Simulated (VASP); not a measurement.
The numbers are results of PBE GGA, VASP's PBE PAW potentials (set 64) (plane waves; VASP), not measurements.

A VASP calculation is set up with these files.

### KPOINTS
```
Regular mesh
0
G
 11 11 3
```

POSCAR:
```
Re
1
    2.7683260000     0.0000000000     0.0000000000
   -1.3841630000     2.3974410000     0.0000000000
    0.0000000000     0.0000000000     8.9451070000
Re
4
Direct
  0.0000000000   0.0000000000   0.0000000000
  0.0000000000   0.0000000000   0.5000000000
  0.3333330000   0.6666670000   0.2500000000
  0.6666670000   0.3333330000   0.7500000000
```

**INCAR**
```
EDIFF = 1E-6
LREAL = .FALSE.   # projection in real space or not
EDIFFG = -0.01
GGA = PE   # PBE
ENCUT = 300   # plane-wave cut-off (eV)
SYSTEM = Re
LMAXMIX = 6
ALGO = Normal   # blocked Davidson
ISMEAR = -1   # Fermi-Dirac
IBRION = 2
PREC = Accurate
LWAVE = .FALSE.
ISIF = 3   # ions, shape and volume
SIGMA = 0.05
LASPH = .TRUE.   # aspherical one-centre terms
LCHARG = .FALSE.
NELM = 100   # most electronic steps
NSW = 50
```

POTCAR, in this order: Re (PBE.64 set). Program: vasp_std.

The resulting files:

File OSZICAR:
```
       N       E                     dE             d eps       ncg     rms          rms(c)
DAV:   1     0.953472500794E+02    0.95347E+02   -0.99314E+03  2290   0.160E+03
DAV:   2    -0.307525360258E+02   -0.12610E+03   -0.11945E+03  2148   0.767E+02
DAV:   3    -0.487320922764E+02   -0.17980E+02   -0.16384E+02  2088   0.248E+02
DAV:   4    -0.520290288783E+02   -0.32969E+01   -0.29903E+01  2034   0.867E+01
DAV:   5    -0.524401979486E+02   -0.41117E+00   -0.39964E+00  2108   0.262E+01    0.614E+01
DAV:   6    -0.503428909890E+02    0.20973E+01   -0.25533E+00  1984   0.363E+01    0.251E+01
DAV:   7    -0.496477221430E+02    0.69517E+00   -0.19571E+00  2184   0.290E+01    0.112E+00
DAV:   8    -0.496414562798E+02    0.62659E-02   -0.16453E-01  2240   0.633E+00    0.631E-01
DAV:   9    -0.496355685121E+02    0.58878E-02   -0.54419E-02  2280   0.386E+00    0.333E-01
DAV:  10    -0.496355339905E+02    0.34522E-04   -0.11804E-02  2104   0.133E+00    0.725E-02
DAV:  11    -0.496359289488E+02   -0.39496E-03   -0.36474E-03  2272   0.424E-01    0.533E-02
DAV:  12    -0.496360611943E+02   -0.13225E-03   -0.14240E-03  2216   0.303E-01    0.188E-02
DAV:  13    -0.496361184993E+02   -0.57305E-04   -0.54667E-04  1768   0.104E-01    0.147E-02
DAV:  14    -0.496361405084E+02   -0.22009E-04   -0.23897E-04  1488   0.586E-02    0.901E-03
DAV:  15    -0.496361515349E+02   -0.11027E-04   -0.11022E-04  1432   0.388E-02    0.752E-03
DAV:  16    -0.496361566992E+02   -0.51643E-05   -0.52086E-05  1392   0.318E-02    0.682E-03
DAV:  17    -0.496361595072E+02   -0.28080E-05   -0.25266E-05  1264   0.227E-02    0.681E-03
DAV:  18    -0.496361606930E+02   -0.11859E-05   -0.11999E-05  1160   0.236E-02    0.408E-03
DAV:  19    -0.496361613462E+02   -0.65320E-06   -0.60202E-06  1152   0.145E-02
   1 F= -.49636161E+02 E0= -.49623951E+02  d E =-.496362E+02
       N       E                     dE             d eps       ncg     rms          rms(c)
DAV:   1    -0.496362737503E+02   -0.11306E-03   -0.35532E-02  1768   0.734E+00    0.460E-01
DAV:   2    -0.496360784009E+02    0.19535E-03   -0.64686E-04  2080   0.422E-01    0.166E-01
DAV:   3    -0.496359865096E+02    0.91891E-04   -0.18062E-04  2080   0.317E-01    0.326E-02
DAV:   4    -0.496359888368E+02   -0.23272E-05   -0.35243E-05  2034   0.121E-01    0.230E-02
DAV:   5    -0.496359872416E+02    0.15953E-05   -0.59931E-06  1152   0.693E-02    0.110E-02
DAV:   6    -0.496359874157E+02   -0.17413E-06   -0.74164E-06  1386   0.362E-02
   2 F= -.49635987E+02 E0= -.49623885E+02  d E =0.173931E-03
       N       E                     dE             d eps       ncg     rms          rms(c)
DAV:   1    -0.496363279228E+02   -0.34068E-03   -0.19794E-02  1762   0.549E+00    0.334E-01
DAV:   2    -0.496362407383E+02    0.87185E-04   -0.35993E-04  2050   0.314E-01    0.118E-01
DAV:   3    -0.496361937238E+02    0.47014E-04   -0.90066E-05  2084   0.228E-01    0.242E-02
DAV:   4    -0.496361914784E+02    0.22454E-05   -0.37122E-06  1190   0.435E-02    0.153E-02
DAV:   5    -0.496361906055E+02    0.87288E-06   -0.10856E-06   966   0.320E-02
   3 F= -.49636191E+02 E0= -.49624008E+02  d E =-.292593E-04
       N       E                     dE             d eps       ncg     rms          rms(c)
DAV:   1    -0.496361905564E+02    0.92203E-06   -0.10104E-05  1838   0.105E-01    0.876E-03
DAV:   2    -0.496361901992E+02    0.35722E-06   -0.52292E-07   838   0.222E-02
   4 F= -.49636190E+02 E0= -.49624005E+02  d E =-.288530E-04
```

OUTCAR:
```
------------------------ aborting loop because EDIFF is reached ----------------------------------------
  FORCE on cell =-STRESS in cart. coord.  units (eV):
  Direction    XX          YY          ZZ          XY          YZ          ZX
  --------------------------------------------------------------------------------------
  Total       -0.0347592     -0.0347592      0.0189605     -0.0000000     -0.0000000      0.0000000
  in kB       -0.9376294     -0.9376297      0.5114586     -0.0000000     -0.0000000      0.0000000
  external PRESSURE =      -0.4546002 kB  Pullay stress =       0.0000000 kB
  volume of cell :       59.39
      direct lattice vectors                 reciprocal lattice vectors
     2.768394523  0.000000000  0.000000000     0.361220192  0.208550544  0.000000000
    -1.384197262  2.397500343 -0.000000000     0.000000000  0.417101087  0.000000000
     0.000000000 -0.000000000  8.948759744     0.000000000  0.000000000  0.111747329
 POSITION                                       TOTAL-FORCE (eV/Angst)
 -----------------------------------------------------------------------------------
      0.00000      0.00000      0.00000        -0.000000      0.000000     -0.000000
      0.00000     -0.00000      4.47438        -0.000000      0.000000     -0.000000
     -0.00000      1.59833      2.23719         0.000000     -0.000000     -0.000000
      1.38420      0.79917      6.71157        -0.000000      0.000000      0.000000
 -----------------------------------------------------------------------------------
    total drift:                                0.000000     -0.000000      0.000000
  FREE ENERGIE OF THE ION-ELECTRON SYSTEM (eV)
  ---------------------------------------------------
  free  energy   TOTEN  =       -49.6361901992 eV

  energy  without entropy=      -49.6118191078  energy(sigma->0) =      -49.62400465

 reached required accuracy - stopping structural energy minimisation
```
(Selected blocks of OUTCAR.)

CONTCAR:
```
Re
   1.00000000000000
     2.7683945233826948    0.0000000000000000    0.0000000000000000
    -1.3841972616913474    2.3975003430167545   -0.0000000000000000
     0.0000000000000000   -0.0000000000000000    8.9487597444444198
  Re
     4
Direct
     0.0000000000000000    0.0000000000000000    0.0000000000000000
     0.0000000000000000    0.0000000000000000    0.5000000000000000
     0.3333330000000032    0.6666669999999968    0.2500000000000000
     0.6666669999999968    0.3333330000000032    0.7500000000000000
```

**OUTCAR**
```
 val. band max:        7.8501045475   @ k =   0.2727   0.0909   0.0000

 cond. band min:       7.8551182695   @ k =   0.3636   0.2727   0.3333


 Fermi energy:         7.8532299868

 k-point     1 :       0.0000    0.0000    0.0000
  band No.  band energies     occupation
      1      -2.0310      2.00000
      2       0.2641      2.00000
      3       0.3410      2.00000
      4       1.2331      2.00000
      5       5.3395      2.00000
      6       5.4333      2.00000
      7       5.9577      2.00000
      8       5.9577      2.00000
      9       5.9810      2.00000
     10       5.9810      2.00000
     11       6.2315      2.00000
     12       6.6515      2.00000
     13       6.6515      2.00000
     14       6.7577      2.00000
     15       6.7577      2.00000
     16       8.3540      0.00009
     17       8.4895      0.00001
     18       8.4904      0.00001

 k-point     2 :       0.0909    0.0000    0.0000
  band No.  band energies     occupation
      1      -1.6984      2.00000
      2       0.5730      2.00000
      3       0.6469      2.00000
      4       1.5501      2.00000
      5       4.9390      2.00000
      6       5.2126      2.00000
      7       5.6714      2.00000
      8       5.6936      2.00000
      9       6.0158      2.00000
     10       6.1981      2.00000
     11       6.2242      2.00000
     12       6.7463      2.00000
     13       6.8968      2.00000
     14       6.9479      2.00000
     15       7.0258      2.00000
     16       7.3812      1.99984
     17       8.1342      0.00722
     18       8.2541      0.00066

 k-point     3 :       0.1818    0.0000    0.0000
  band No.  band energies     occupation
      1      -0.7799      2.00000
      2       1.3172      2.00000
      3       1.3767      2.00000
      4       2.3269      2.00000
      5       4.2960      2.00000
      6       4.7075      2.00000
      7       4.9786      2.00000
      8       5.1057      2.00000
      9       5.5859      2.00000
...
```

At this cut-off the stress carries a Pulay error, which pulls relaxed volumes low. Unless said otherwise, spin-orbit coupling is left out, though it shifts the bands of the heavy elements here.

The structure comes from a computed database's Re entry. It is a double-hcp stacking (four layers, ABAC), not the ordinary hcp phase of rhenium; how the two compare in energy isn't given here. This run relaxes it. Symmetry was kept, so distortions that lower it aren't found. The run is one of a series of settings (EDIFFG = -0.01, IBRION = 2, ISIF = 3, NSW = 50 against the base run), some of them coarse on purpose. VASP warned that the highest band is occupied, so more bands are needed.
